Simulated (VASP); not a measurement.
Input:

```yaml
crystal:
  lattice:
    - [3.69037, 0.00000, 0.00000]
    - [0.00000, 3.69037, 0.00000]
    - [0.00000, 0.00000, 3.69037]
  atoms:
    - { symbol: Tl, position: [0.00000, 0.00000, 0.00000] }
    - { symbol: Cl, position: [0.50000, 0.50000, 0.50000] }
```

These are PBEsol GGA, VASP's PBE PAW potentials (set 64) (plane waves; VASP) values and carry that method's errors. Settings: 520 eV cut-off, 7×7×7 Γ-centred mesh, Gaussian smearing of 0.050 eV, potentials Tl_d Cl.

Q: Give the stress tensor in GPa (positive for a compressed cell).

A: 
```
2.16  0.00  0.00
0.00  2.16  0.00
0.00  0.00  2.16
```
The pressure is its mean diagonal, 2.16 GPa.

The compound is TlCl in the CsCl type structure. This cell is one point of a volume scan, at 0.94 of the reference volume.
